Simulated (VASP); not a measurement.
# LaN (Pm-3m) in VASP: single point with PBE

Aim: the single point of LaN with PBE.

All numbers are computed with VASP 6.6.1; they aren't measurements. Logs are shortened: lines on timing, memory, paths and dates and some standing lists are left out, and cuts for length are marked.

**1. The cell of the first run**

It takes space group Pm-3m (No. 221, cubic). Conventional cell: a = 3.166 Å, b = 3.166 Å, c = 3.166 Å, α = 90.00°, β = 90.00°, γ = 90.00°. La (site symmetry m-3m) has 8 N at 2.74 Å and 6 La at 3.17 Å within 3.6 Å. Within 3.6 Å of N (site symmetry m-3m) lie 8 La at 2.74 Å and 6 N at 3.17 Å.

**2. Single point, PBE**

File INCAR:

```
PREC = Accurate
ENCUT = 600
EDIFF = 1E-6
ISMEAR = -1
SIGMA = 0.02
LREAL = F
LASPH = T
NELM = 200
ALGO = Normal
ISIF = 2
LWAVE = F
LCHARG = T
GGA = PE
LELF = T
LVHAR = T
NBANDS = 15
GGA_COMPAT = F
LMAXMIX = 6
```

File KPOINTS:

```
regular mesh
0
Gamma
  6 6 6
```

File POSCAR:

```
LaN
1.0
    3.1661152769      0.0000000000      0.0000000000
    0.0000000000      3.1661152769      0.0000000000
    0.0000000000      0.0000000000      3.1661152769
La N
1 1
Direct
    0.0000000000      0.0000000000      0.0000000000
    0.5000000000      0.5000000000      0.5000000000
```

Potentials or basis: VASP PAW PBE potentials, release 64 (La, N).

On the command line:

```
> cat potpaw_PBE.64/La/POTCAR potpaw_PBE.64/N/POTCAR > POTCAR
> mpirun -np 1 vasp_std > vasp.out
```

OUTCAR:

```text
PREC = Accurate
   ENCUT = 600
   EDIFF = 1E-6
   ISMEAR = -1
   LREAL = F
   LASPH = T
   NELM = 200
   ISIF = 2
   GGA = PE

 ion  position               nearest neighbor table
   1  0.000  0.000  0.000-
   2  0.500  0.500  0.500-

  LATTYP: Found a simple cubic cell.
 ALAT       =     3.1661152769

  Lattice vectors:

 A1 = (   3.1661152769,   0.0000000000,   0.0000000000)
 A2 = (   0.0000000000,   3.1661152769,   0.0000000000)
 A3 = (   0.0000000000,   0.0000000000,   3.1661152769)

Analysis of symmetry for initial positions (statically):
=====================================================================
 Subroutine PRICEL returns:
 Original cell was already a primitive cell.

 Routine SETGRP: Setting up the symmetry group for a
 simple cubic supercell.

 Subroutine GETGRP returns: Found 48 space group operations
 (whereof 48 operations were pure point group operations)
 out of a pool of 48 trial point group operations.

The static configuration has the point symmetry O_h .

Analysis of symmetry for dynamics (positions and initial velocities):
=====================================================================
 Subroutine PRICEL returns:
 Original cell was already a primitive cell.

 Routine SETGRP: Setting up the symmetry group for a
 simple cubic supercell.

 Subroutine GETGRP returns: Found 48 space group operations
 (whereof 48 operations were pure point group operations)
 out of a pool of 48 trial point group operations.

The dynamic configuration has the point symmetry O_h .

 Subroutine INISYM returns: Found 48 space group operations
 (whereof 48 operations are pure point group operations),
 and found     1 'primitive' translations

----------------------------------------------------------------------------------------

                                     Primitive cell

  volume of cell :      31.7380

  direct lattice vectors                    reciprocal lattice vectors
     3.166115277  0.000000000  0.000000000     0.315844469  0.000000000  0.000000000
     0.000000000  3.166115277  0.000000000     0.000000000  0.315844469  0.000000000
     0.000000000  0.000000000  3.166115277     0.000000000  0.000000000  0.315844469

  length of vectors
     3.166115277  3.166115277  3.166115277     0.315844469  0.315844469  0.315844469

  position of ions in fractional coordinates (direct lattice)
     0.000000000  0.000000000  0.000000000
     0.500000000  0.500000000  0.500000000

  ion indices of the primitive-cell ions
   primitive index   ion index
                 1           1
                 2           2

----------------------------------------------------------------------------------------

 KPOINTS: regular mesh

Automatic generation of k-mesh.
 Grid dimensions read from file:
 generate k-points for:    6    6    6

 Generating k-lattice:

  Cartesian coordinates                     Fractional coordinates (reciprocal lattice)
     0.052640745  0.000000000  0.000000000     0.166666667  0.000000000  0.000000000
     0.000000000  0.052640745  0.000000000     0.000000000  0.166666667  0.000000000
     0.000000000  0.000000000  0.052640745     0.000000000  0.000000000  0.166666667

  Length of vectors
     0.052640745  0.052640745  0.052640745

  Shift w.r.t. Gamma in fractional coordinates (k-lattice)
     0.000000000  0.000000000  0.000000000

 Subroutine IBZKPT returns following result:
 ===========================================

 Found     20 irreducible k-points:

 Following reciprocal coordinates:
            Coordinates               Weight
  0.000000  0.000000  0.000000      1.000000
  0.166667  0.000000  0.000000      6.000000
  0.333333  0.000000  0.000000      6.000000
  0.500000  0.000000  0.000000      3.000000
  0.166667  0.166667  0.000000     12.000000
  0.333333  0.166667  0.000000     24.000000
[... 12 lines left out ...]
  0.500000  0.500000  0.333333      6.000000
  0.500000  0.500000  0.500000      1.000000
   k-points           NKPTS =     20   k-points in BZ     NKDIM =     20   number of bands    NBANDS=     15
   number of dos      NEDOS =    301   number of ions     NIONS =      2
   total plane-waves  NPLWV =  21952
   dimension x,y,z NGX =    28 NGY =   28 NGZ =   28
   dimension x,y,z NGXF=    56 NGYF=   56 NGZF=   56
   ions per type =               1   1
   NGX,Y,Z   is equivalent  to a cutoff of  14.70, 14.70, 14.70 a.u.
   NGXF,Y,Z  is equivalent  to a cutoff of  29.40, 29.40, 29.40 a.u.
 SYSTEM =  unknown system
   PREC   = accura    normal or accurate (medium, high low for compatibility)
   ISTART =      0    job   : 0-new  1-cont  2-samecut
   ICHARG =      2    charge: 1-file 2-atom 10-const
   ISPIN  =      1    spin polarized calculation?
   LNONCOLLINEAR =      F non collinear calculations
   LSORBIT =      F    spin-orbit coupling
   LASPH  =      T    aspherical Exc in radial PAW
   ENCUT  =  600.0 eV  44.10 Ry    6.64 a.u.   6.32  6.32  6.32*2*pi/ulx,y,z
   NELM   =    200;   NELMIN=  2; NELMDL= -5     # of ELM steps
   EDIFF  = 0.1E-05   stopping-criterion for ELM
   LREAL  =      F    real-space projection
   EDIFFG = 0.1E-04   stopping-criterion for IOM
   NSW    =      0    number of steps for IOM
   IBRION =     -1    ionic relax: 0-MD 1-quasi-New 2-CG
   NFREE  =      0    steps in history (QN), initial steepest desc. (CG)
   ISIF   =      2    stress and relaxation
   ISYM   =      2    0-nonsym 1-usesym 2-fastsym
   POTIM  = 0.5000    time-step for ionic-motion
   TEBEG  =    0.0;   TEEND  =   0.0 temperature during run
   PSTRESS=    0.0 pullay stress
   NELECT =      16.0000    total number of electrons
   NUPDOWN=      -1.0000    fix difference up-down
   EMIN   =  10.00;   EMAX   =-10.00  energy-range for DOS
   EFERMI =   0.00;   METHOD = LEGACY
   ISMEAR =    -1;   SIGMA  =   0.02  broadening in eV -4-tet -1-fermi 0-gaus
   EFERMI_NEDOS =   21; number of points for ismear=-14 and -15
   IALGO  =     38    algorithm
   IMIX   =      4    mixing-type and parameters
     AMIX     =   0.40;   BMIX     =  1.00
     AMIX_MAG =   1.60;   BMIX_MAG =  1.00
  volume/ion in A,a.u.               =      15.87       107.09
  Fermi-wavevector in a.u.,A,eV,Ry     =   1.302931  2.462183 23.097649  1.697629
  Thomas-Fermi vector in A             =   2.433967
   LORBIT       =      0    0 simple, 1 ext, 2 COOP (PROOUT), +10 PAW based schemes
   GGA     = PE    functional components
   LHFCALC =     F    Hartree Fock is set to
   AEXX    =    0.0000 exact exchange contribution
   IVDW    =     0    specifies the selected vdW correction
   LEPSILON=     F    determine dielectric tensor
   LRPA    =     F    only Hartree local field effects (RPA)
 non-spin polarized calculation
  energy-cutoff  :      600.00
  volume of cell :       31.74
 maximum number of plane-waves:      1080
 NGX is ok and might be reduce to    28
   NGX = 13   NGY = 13   NGZ = 13

 number of electron      15.9999999 magnetization

 Free energy of the ion-electron system (eV)
  ---------------------------------------------------
  ext. energy  EPLUGINS =         0.00000000
  ---------------------------------------------------
  free energy    TOTEN  =       -14.67395928 eV

  energy without entropy =      -14.67237051  energy(sigma->0) =      -14.67316490

 E-fermi :   9.9913     XC(G=0): -11.5593

 val. band max:        9.9840530542   @ k =   0.1667   0.0000   0.0000
 cond. band min:      10.2511496252   @ k =   0.3333   0.0000   0.0000
 fundamental gap:      0.2670965710
 Fermi energy:         9.9912527822

 k-point     1 :       0.0000    0.0000    0.0000
  band No.  band energies     occupation
      1     -22.1506      2.00000
      2      -4.4794      2.00000
      3      -4.4794      2.00000
      4      -4.4794      2.00000
      5      -2.3142      2.00000
      6       9.5102      2.00000
      7       9.5102      2.00000
      8      10.2645      0.00000
      9      10.2645      0.00000
     10      10.2645      0.00000
     11      13.2953      0.00000
     12      13.2953      0.00000
     13      13.2953      0.00000
     14      13.9290      0.00000
     15      14.2897      0.00000

 k-point     2 :       0.1667    0.0000    0.0000
  band No.  band energies     occupation
      1     -22.0525      2.00000
      2      -5.6355      2.00000
      3      -4.3901      2.00000
      4      -4.3901      2.00000
      5      -1.5909      2.00000
      6       8.9624      2.00000
      7       9.7227      2.00000
      8       9.9841      1.17807
      9       9.9841      1.17807
     10      11.0174      0.00000
     11      13.1649      0.00000
     12      13.3279      0.00000
     13      13.3279      0.00000
     14      13.8744      0.00000
     15      14.1807      0.00000

 k-point     3 :       0.3333    0.0000    0.0000
  band No.  band energies     occupation
      1     -21.8455      2.00000
      2      -7.1683      2.00000
      3      -4.2036      2.00000
      4      -4.2036      2.00000
      5      -0.7492      2.00000
      6       7.4455      2.00000
      7       9.3753      2.00000
      8       9.3753      2.00000
      9      10.2511      0.00000
     10      12.6929      0.00000
     11      12.8000      0.00000
     12      13.4049      0.00000
     13      13.4049      0.00000
     14      13.7731      0.00000
     15      14.0918      0.00000

 k-point     4 :       0.5000    0.0000    0.0000
  band No.  band energies     occupation
      1     -21.7361      2.00000
      2      -7.7929      2.00000
      3      -4.1060      2.00000
      4      -4.1060      2.00000
      5      -0.3875      2.00000
      6       6.7506      2.00000
      7       9.0578      2.00000
      8       9.0578      2.00000
      9      10.6184      0.00000
     10      12.5131      0.00000
     11      13.0392      0.00000
     12      13.4407      0.00000
     13      13.4407      0.00000
     14      13.7259      0.00000
     15      14.1044      0.00000
[... 235 lines left out ...]
 k-point    18 :       0.5000    0.3333    0.3333
  band No.  band energies     occupation
      1     -21.1785      2.00000
      2      -6.5953      2.00000
      3      -5.8985      2.00000
      4      -5.8045      2.00000
      5      -1.5287      2.00000
      6       6.3941      2.00000
      7       6.9996      2.00000
      8       7.8022      2.00000
      9      13.2589      0.00000
     10      13.3611      0.00000
     11      13.4068      0.00000
     12      13.8134      0.00000
     13      13.8849      0.00000
     14      13.8903      0.00000
     15      13.9478      0.00000

 k-point    19 :       0.5000    0.5000    0.3333
  band No.  band energies     occupation
      1     -21.0811      2.00000
      2      -6.4011      2.00000
      3      -6.4011      2.00000
      4      -5.7208      2.00000
      5      -1.5384      2.00000
      6       6.4713      2.00000
      7       6.4713      2.00000
      8       6.5842      2.00000
      9      13.4037      0.00000
     10      13.4039      0.00000
     11      13.4039      0.00000
     12      13.8490      0.00000
     13      13.8969      0.00000
     14      13.8969      0.00000
     15      13.9725      0.00000

 k-point    20 :       0.5000    0.5000    0.5000
  band No.  band energies     occupation
      1     -20.9850      2.00000
      2      -6.2590      2.00000
      3      -6.2590      2.00000
      4      -6.2590      2.00000
      5      -1.3003      2.00000
      6       5.8217      2.00000
      7       5.8217      2.00000
      8       5.8217      2.00000
      9      13.4353      0.00000
     10      13.4353      0.00000
     11      13.4353      0.00000
     12      13.8590      0.00000
     13      13.9450      0.00000
     14      13.9450      0.00000
     15      13.9450      0.00000

------------------------ aborting loop because EDIFF is reached ----------------------------------------

  FORCE on cell =-STRESS in cart. coord.  units (eV):
  Direction    XX          YY          ZZ          XY          YZ          ZX
  --------------------------------------------------------------------------------------
  -------------------------------------------------------------------------------------
  Total        0.0545156      0.0545156      0.0545156      0.0000000      0.0000000      0.0000000
  in kB        2.7520197      2.7520197      2.7520197      0.0000000      0.0000000      0.0000000
  external PRESSURE =       2.7520197 kB  Pullay stress =       0.0000000 kB

 VOLUME and BASIS-vectors are now :
 -----------------------------------------------------------------------------
  energy-cutoff  :      600.00
  volume of cell :       31.74
      direct lattice vectors                 reciprocal lattice vectors
     3.166115277  0.000000000  0.000000000     0.315844469  0.000000000  0.000000000
     0.000000000  3.166115277  0.000000000     0.000000000  0.315844469  0.000000000
     0.000000000  0.000000000  3.166115277     0.000000000  0.000000000  0.315844469

 POSITION                                       TOTAL-FORCE (eV/Angst)
 -----------------------------------------------------------------------------------
      0.00000      0.00000      0.00000         0.000000      0.000000      0.000000
      1.58306      1.58306      1.58306         0.000000      0.000000      0.000000
 -----------------------------------------------------------------------------------
    total drift:                                0.000000      0.000000      0.000000

  FREE ENERGIE OF THE ION-ELECTRON SYSTEM (eV)
  ---------------------------------------------------
  free  energy   TOTEN  =       -14.6739592837 eV

  energy  without entropy=      -14.6723705120  energy(sigma->0) =      -14.67316490
```

Wall time 25 s (1 thread of Intel Xeon 8481C, shared host); peak memory 0.17 GiB.

What came out:

- Free energy: -14.6740 eV
- Pressure: 0.3 GPa
- Band gap on the k mesh: zero (bands 8 and 9 overlap by 0.28 eV)

Caveat: the structure was generated, so it needn't be the stable form of LaN; semilocal functionals underestimate gaps, and a narrow one can read as zero; spin-orbit coupling is left out, which moves the levels of the heavy elements.

The gap in the log of VASP goes by the Fermi energy; the results here count the filled bands.